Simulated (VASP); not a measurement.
# BaNaClO (an interface model) in VASP: further runs

One crystal, BaNaClO (an interface model), is run at these levels: PBE; tasks: relaxation of cell and atoms, electrostatic potential.

Everything below comes from runs of VASP 6.6.1. Logs are shortened: lines on timing, memory, paths and dates and some standing lists are left out, and cuts for length are marked.

### Step 1. Starting point

The cell holds a interface, 16 atoms: a = 3.949 Å, b = 3.949 Å, c = 22.338 Å, α = 90.00°, β = 90.00°, γ = 90.00°.

### Step 2. Relaxation of cell and atoms, PBE

INCAR reads:

```
ALGO     = Normal         # electronic algorithm
EDIFF    = 1E-7           # SCF threshold, eV
EDIFFG   = -0.02          # ionic threshold
ENCUT    = 600            # plane-wave cutoff, eV
GGA      = PE             # functional
IBRION   = 2              # ionic algorithm
ISIF     = 3              # what is computed and relaxed
ISMEAR   = 0              # smearing method
LASPH    = T              # aspherical terms in the spheres
LATTICE_CONSTRAINTS= .FALSE. .FALSE. .TRUE.
LCHARG   = F              # write CHGCAR
LREAL    = F              # projectors in reciprocal space
LWAVE    = F              # write WAVECAR
NELM     = 60             # most SCF steps
NSW      = 60             # ionic steps
PREC     = Accurate       # precision mode
SIGMA    = 0.05           # smearing width, eV
```

KPOINTS reads:

```
k-points
0
Gamma
  5 5 1
```

POSCAR reads:

```
BaNaClO
1.0
    3.9488059502      0.0000000000      0.0000000000
    0.0000000000      3.9488059502      0.0000000000
    0.0000000000      0.0000000000     22.3378324651
Ba O Na Cl
4 4 4 4
Direct
    0.0000000000      0.0000000000      0.0000000000
    0.5000000000      0.5000000000      0.1248192009
    0.0000000000      0.0000000000      0.2496384017
    0.5000000000      0.5000000000      0.3744576026
    0.5000000000      0.5000000000      0.0000000000
    0.0000000000      0.0000000000      0.1248192009
    0.5000000000      0.5000000000      0.2496384017
    0.0000000000      0.0000000000      0.3744576026
    0.0000000000      0.0000000000      0.4992768034
    0.5000000000      0.5000000000      0.6244576026
    0.0000000000      0.0000000000      0.7496384017
    0.5000000000      0.5000000000      0.8748192009
    0.5000000000      0.5000000000      0.4992768034
    0.0000000000      0.0000000000      0.6244576026
    0.5000000000      0.5000000000      0.7496384017
    0.0000000000      0.0000000000      0.8748192009
```

Potentials or basis: VASP PAW PBE potentials, release 64 (Ba_sv, O, Na_pv, Cl).

The run is started by

```
$ cat potpaw_PBE.64/Ba_sv/POTCAR potpaw_PBE.64/O/POTCAR potpaw_PBE.64/Na_pv/POTCAR potpaw_PBE.64/Cl/POTCAR > POTCAR
$ mpirun -np 1 vasp_std > vasp.out
```

OUTCAR:

```text
EDIFF = 1E-7
   EDIFFG = -0.02
   ENCUT = 600
   GGA = PE
   IBRION = 2
   ISIF = 3
   ISMEAR = 0
   LASPH = T
   LREAL = F
   NELM = 60
   NSW = 60
   PREC = Accurate

 ion  position               nearest neighbor table
   1  0.000  0.000  0.000-   6 2.79   5 2.79   5 2.79   5 2.79   5 2.79  16 2.80   2 3.95   2 3.95
                             2 3.95   2 3.95
   2  0.500  0.500  0.125-   7 2.79   5 2.79   6 2.79   6 2.79   6 2.79   6 2.79   3 3.95   3 3.95
                             3 3.95   3 3.95   1 3.95   1 3.95   1 3.95   1 3.95
   3  0.000  0.000  0.250-   6 2.79   8 2.79   7 2.79   7 2.79   7 2.79   7 2.79   2 3.95   2 3.95
                             2 3.95   2 3.95   4 3.95   4 3.95   4 3.95   4 3.95
   4  0.500  0.500  0.374-  13 2.79   7 2.79   8 2.79   8 2.79   8 2.79   8 2.79   3 3.95   3 3.95
                             3 3.95   3 3.95
   5  0.500  0.500  0.000-   2 2.79   1 2.79   1 2.79   1 2.79   1 2.79
   6  0.000  0.000  0.125-   3 2.79   1 2.79   2 2.79   2 2.79   2 2.79   2 2.79
   7  0.500  0.500  0.250-   2 2.79   4 2.79   3 2.79   3 2.79   3 2.79   3 2.79
   8  0.000  0.000  0.374-   3 2.79   4 2.79   4 2.79   4 2.79   4 2.79
   9  0.000  0.000  0.499-
  10  0.500  0.500  0.624-
  11  0.000  0.000  0.750-
  12  0.500  0.500  0.875-
  13  0.500  0.500  0.499-   4 2.79
  14  0.000  0.000  0.624-
  15  0.500  0.500  0.750-
  16  0.000  0.000  0.875-   1 2.80

  LATTYP: Found a simple tetragonal cell.
 ALAT       =     3.9488059502
 C/A-ratio  =     5.6568574771

  Lattice vectors:

 A1 = (   3.9488059502,   0.0000000000,   0.0000000000)
 A2 = (   0.0000000000,   3.9488059502,   0.0000000000)
 A3 = (   0.0000000000,   0.0000000000,  22.3378324651)

Analysis of symmetry for initial positions (statically):
=====================================================================
 Subroutine PRICEL returns:
 Original cell was already a primitive cell.

 Routine SETGRP: Setting up the symmetry group for a
 simple tetragonal supercell.

 Subroutine GETGRP returns: Found  8 space group operations
 (whereof  8 operations were pure point group operations)
 out of a pool of 16 trial point group operations.

The static configuration has the point symmetry C_4v.

Analysis of symmetry for dynamics (positions and initial velocities):
=====================================================================
 Subroutine PRICEL returns:
 Original cell was already a primitive cell.

 Routine SETGRP: Setting up the symmetry group for a
 simple tetragonal supercell.

 Subroutine GETGRP returns: Found  8 space group operations
 (whereof  8 operations were pure point group operations)
 out of a pool of 16 trial point group operations.

The dynamic configuration has the point symmetry C_4v.

 Subroutine INISYM returns: Found  8 space group operations
 (whereof  8 operations are pure point group operations),
 and found     1 'primitive' translations

----------------------------------------------------------------------------------------

                                     Primitive cell

  volume of cell :     348.3154

  direct lattice vectors                    reciprocal lattice vectors
     3.948805950  0.000000000  0.000000000     0.253241109  0.000000000  0.000000000
     0.000000000  3.948805950  0.000000000     0.000000000  0.253241109  0.000000000
     0.000000000  0.000000000 22.337832465     0.000000000  0.000000000  0.044767101

  length of vectors
     3.948805950  3.948805950 22.337832465     0.253241109  0.253241109  0.044767101

  position of ions in fractional coordinates (direct lattice)
     0.000000000  0.000000000  0.000000000
     0.500000000  0.500000000  0.124819201
     0.000000000  0.000000000  0.249638402
     0.500000000  0.500000000  0.374457603
     0.500000000  0.500000000  0.000000000
     0.000000000  0.000000000  0.124819201
[... 8 lines left out ...]
     0.500000000  0.500000000  0.749638402
     0.000000000  0.000000000  0.874819201

  ion indices of the primitive-cell ions
   primitive index   ion index
                 1           1
                 2           2
                 3           3
                 4           4
                 5           5
                 6           6
[... 8 lines left out ...]
                15          15
                16          16

----------------------------------------------------------------------------------------

 KPOINTS: k-points

Automatic generation of k-mesh.
 Grid dimensions read from file:
 generate k-points for:    5    5    1

 Generating k-lattice:

  Cartesian coordinates                     Fractional coordinates (reciprocal lattice)
     0.050648222  0.000000000  0.000000000     0.200000000  0.000000000  0.000000000
     0.000000000  0.050648222  0.000000000     0.000000000  0.200000000  0.000000000
     0.000000000  0.000000000  0.044767101     0.000000000  0.000000000  1.000000000

  Length of vectors
     0.050648222  0.050648222  0.044767101

  Shift w.r.t. Gamma in fractional coordinates (k-lattice)
     0.000000000  0.000000000  0.000000000

 Subroutine IBZKPT returns following result:
 ===========================================

 Found      6 irreducible k-points:

 Following reciprocal coordinates:
            Coordinates               Weight
  0.000000  0.000000  0.000000      1.000000
  0.200000  0.000000  0.000000      4.000000
  0.400000  0.000000  0.000000      4.000000
  0.200000  0.200000  0.000000      4.000000
  0.400000  0.200000  0.000000      8.000000
  0.400000  0.400000  0.000000      4.000000
   k-points           NKPTS =      6   k-points in BZ     NKDIM =      6   number of bands    NBANDS=     72
   number of dos      NEDOS =    301   number of ions     NIONS =     16
   total plane-waves  NPLWV = 184320
   dimension x,y,z NGX =    32 NGY =   32 NGZ =  180
   dimension x,y,z NGXF=    64 NGYF=   64 NGZF=  360
   ions per type =               4   4   4   4
   NGX,Y,Z   is equivalent  to a cutoff of  13.47, 13.47, 13.40 a.u.
   NGXF,Y,Z  is equivalent  to a cutoff of  26.94, 26.94, 26.79 a.u.
 SYSTEM =  unknown system
   PREC   = accura    normal or accurate (medium, high low for compatibility)
   ISTART =      0    job   : 0-new  1-cont  2-samecut
   ICHARG =      2    charge: 1-file 2-atom 10-const
   ISPIN  =      1    spin polarized calculation?
   LNONCOLLINEAR =      F non collinear calculations
   LSORBIT =      F    spin-orbit coupling
   LASPH  =      T    aspherical Exc in radial PAW
   ENCUT  =  600.0 eV  44.10 Ry    6.64 a.u.   7.89  7.89 44.61*2*pi/ulx,y,z
   NELM   =     60;   NELMIN=  2; NELMDL= -5     # of ELM steps
   EDIFF  = 0.1E-06   stopping-criterion for ELM
   LREAL  =      F    real-space projection
   EDIFFG = -.2E-01   stopping-criterion for IOM
   NSW    =     60    number of steps for IOM
   IBRION =      2    ionic relax: 0-MD 1-quasi-New 2-CG
   NFREE  =      1    steps in history (QN), initial steepest desc. (CG)
   ISIF   =      3    stress and relaxation
   ISYM   =      2    0-nonsym 1-usesym 2-fastsym
   POTIM  = 0.5000    time-step for ionic-motion
   TEBEG  =    0.0;   TEEND  =   0.0 temperature during run
   PSTRESS=    0.0 pullay stress
   NELECT =     120.0000    total number of electrons
   NUPDOWN=      -1.0000    fix difference up-down
   EMIN   =  10.00;   EMAX   =-10.00  energy-range for DOS
   EFERMI =   0.00;   METHOD = LEGACY
   ISMEAR =     0;   SIGMA  =   0.05  broadening in eV -4-tet -1-fermi 0-gaus
   EFERMI_NEDOS =   21; number of points for ismear=-14 and -15
   IALGO  =     38    algorithm
   IMIX   =      4    mixing-type and parameters
     AMIX     =   0.40;   BMIX     =  1.00
     AMIX_MAG =   1.60;   BMIX_MAG =  1.00
  volume/ion in A,a.u.               =      21.77       146.91
  Fermi-wavevector in a.u.,A,eV,Ry     =   1.147654  2.168752 17.920371  1.317110
  Thomas-Fermi vector in A             =   2.284333
   LORBIT       =      0    0 simple, 1 ext, 2 COOP (PROOUT), +10 PAW based schemes
   GGA     = PE    functional components
   LHFCALC =     F    Hartree Fock is set to
   AEXX    =    0.0000 exact exchange contribution
   IVDW    =     0    specifies the selected vdW correction
   LEPSILON=     F    determine dielectric tensor
   LRPA    =     F    only Hartree local field effects (RPA)
 conjugate gradient relaxation of ions
 non-spin polarized calculation
 Gauss-broadening in eV      SIGMA  =   0.05
  energy-cutoff  :      600.00
  volume of cell :      348.32
 maximum number of plane-waves:     11653
 NGX is ok and might be reduce to    32
   NGX = 15   NGY = 15   NGZ = 89

--------------------------------------- Ionic step        1  -------------------------------------------

 number of electron     119.9999981 magnetization

 Free energy of the ion-electron system (eV)
  ---------------------------------------------------
  ext. energy  EPLUGINS =         0.00000000
  ---------------------------------------------------
  free energy    TOTEN  =       -73.43913651 eV

  energy without entropy =      -73.43913651  energy(sigma->0) =      -73.43913651

------------------------ aborting loop because EDIFF is reached ----------------------------------------

  FORCE on cell =-STRESS in cart. coord.  units (eV):
  Direction    XX          YY          ZZ          XY          YZ          ZX
  --------------------------------------------------------------------------------------
  -------------------------------------------------------------------------------------
  Total        1.9411122      1.9411122      9.9019444      0.0000000      0.0000000      0.0000000
  in kB        8.9287080      8.9287080     45.5468611      0.0000000      0.0000000      0.0000000
  external PRESSURE =      21.1347590 kB  Pullay stress =       0.0000000 kB
[... 131 lines left out ...]
  FREE ENERGIE OF THE ION-ELECTRON SYSTEM (eV)
  ---------------------------------------------------
  free  energy   TOTEN  =       -73.8775283039 eV

  energy  without entropy=      -73.8775283039  energy(sigma->0) =      -73.87752830

[... ionic steps 4 to 14 ...]

--------------------------------------- Ionic step       15  -------------------------------------------

 number of electron     119.9999987 magnetization

------------------------ aborting loop because EDIFF is reached ----------------------------------------

  FORCE on cell =-STRESS in cart. coord.  units (eV):
  Direction    XX          YY          ZZ          XY          YZ          ZX
  --------------------------------------------------------------------------------------
  -------------------------------------------------------------------------------------
  Total        0.8671163      0.8671163      0.0261041      0.0000000      0.0000000      0.0000000
  in kB        3.8478893      3.8478893      0.1158387      0.0000000      0.0000000      0.0000000
  external PRESSURE =       2.6038725 kB  Pullay stress =       0.0000000 kB
[... 85 lines left out ...]
  energy  without entropy=      -73.9804378335  energy(sigma->0) =      -73.98043783

--------------------------------------- Ionic step       17  -------------------------------------------

 number of electron     119.9999995 magnetization

 Free energy of the ion-electron system (eV)
  ---------------------------------------------------
  ext. energy  EPLUGINS =         0.00000000
  ---------------------------------------------------
  free energy    TOTEN  =       -73.98077390 eV

  energy without entropy =      -73.98077390  energy(sigma->0) =      -73.98077390

 E-fermi :   1.8642     XC(G=0):  -8.7292

 val. band max:        1.5973282230   @ k =   0.4000   0.4000   0.0000
 cond. band min:       3.8217681654   @ k =   0.0000   0.0000   0.0000
 fundamental gap:      2.2244399424
 Fermi energy:         1.8642301254

 k-point     1 :       0.0000    0.0000    0.0000
  band No.  band energies     occupation
      1     -24.3524      2.00000
      2     -24.3071      2.00000
      3     -24.1990      2.00000
      4     -24.1124      2.00000
      5     -21.8784      2.00000
      6     -21.8784      2.00000
[... 482 lines left out ...]
  FREE ENERGIE OF THE ION-ELECTRON SYSTEM (eV)
  ---------------------------------------------------
  free  energy   TOTEN  =       -73.9807739011 eV

  energy  without entropy=      -73.9807739011  energy(sigma->0) =      -73.98077390

 reached required accuracy - stopping structural energy minimisation
```

It took 66 min on 1 thread of Intel Xeon Platinum 8259CL at 2.50GHz (Skylake/Cascade Lake), shared host; peak memory 0.59 GiB.

Results:

```yaml
Free_energy: -73.9808 eV
Relaxed_volume: 22.58 Å³/atom
Relaxed_cell: a = 3.949 Å, b = 3.949 Å, c = 23.168 Å, α = 90.00°, β = 90.00°, γ = 90.00°
Space_group_after_relaxing_to_0.05_Å: P4/nmm (No. 129)
Energy_gained_by_relaxing: 33.9 meV/atom
Ionic_steps: 17
Pressure_after_relaxing: 0.3 GPa
Largest_force_after_relaxing: 0.016 eV/Å
Band_gap_on_the_k_mesh: 2.22 eV, indirect (least direct gap 2.29 eV)
```

Forces on the atoms (eV/Å):
```
Ba   0.000  0.000  0.006
Ba   0.000  0.000 -0.001
Ba   0.000  0.000  0.000
Ba   0.000  0.000 -0.004
O    0.000  0.000  0.002
O    0.000  0.000  0.003
O    0.000  0.000 -0.003
O    0.000  0.000 -0.002
Na   0.000  0.000 -0.007
Na   0.000  0.000  0.016
Na   0.000  0.000 -0.016
Na   0.000  0.000  0.007
Cl   0.000  0.000 -0.005
Cl   0.000  0.000 -0.007
Cl   0.000  0.000  0.008
Cl   0.000  0.000  0.005
```

The path:
```tsv
step	energy change (eV)	largest force (eV/Å)	pressure (GPa)	volume (Å³)
1	0.0000	1.7754	2.11	348.32
2	-0.4293	0.3965	0.29	358.71
3	-0.4384	0.4355	0.03	360.80
4	-0.4675	0.3374	0.05	360.57
5	-0.5062	0.2081	0.14	359.88
6	-0.5200	0.1218	0.22	359.29
7	-0.5267	0.1319	0.34	358.47
8	-0.5334	0.0907	0.33	358.96
9	-0.5365	0.0460	0.32	359.57
10	-0.5378	0.0417	0.25	360.34
11	-0.5382	0.0457	0.17	361.10
12	-0.5390	0.0395	0.19	361.10
13	-0.5403	0.0267	0.24	361.08
14	-0.5404	0.0336	0.25	361.08
15	-0.5409	0.0227	0.26	361.05
16	-0.5413	0.0248	0.28	361.00
17	-0.5416	0.0159	0.26	361.26
```

Final structure:
```yaml
crystal:
  lattice:
    - [3.94881, 0.00000, 0.00000]
    - [0.00000, 3.94881, 0.00000]
    - [0.00000, 0.00000, 23.16770]
  atoms:
    - { symbol: Ba, position: [0.00000, 0.00000, 0.00632] }
    - { symbol: Ba, position: [0.50000, 0.50000, 0.12592] }
    - { symbol: Ba, position: [0.00000, 0.00000, 0.24840] }
    - { symbol: Ba, position: [0.50000, 0.50000, 0.36800] }
    - { symbol: O, position: [0.50000, 0.50000, 0.00768] }
    - { symbol: O, position: [0.00000, 0.00000, 0.12446] }
    - { symbol: O, position: [0.50000, 0.50000, 0.24991] }
    - { symbol: O, position: [0.00000, 0.00000, 0.36675] }
    - { symbol: Na, position: [0.00000, 0.00000, 0.49363] }
    - { symbol: Na, position: [0.50000, 0.50000, 0.62694] }
    - { symbol: Na, position: [0.00000, 0.00000, 0.74725] }
    - { symbol: Na, position: [0.50000, 0.50000, 0.88039] }
    - { symbol: Cl, position: [0.50000, 0.50000, 0.50453] }
    - { symbol: Cl, position: [0.00000, 0.00000, 0.62407] }
    - { symbol: Cl, position: [0.50000, 0.50000, 0.75022] }
    - { symbol: Cl, position: [0.00000, 0.00000, 0.86975] }
```

Caveat: spin-orbit coupling is left out, which moves the levels of the heavy elements. PBE gaps usually lie below the measured ones, often by a third to a half.

(Part 1 of 2 ends here.)
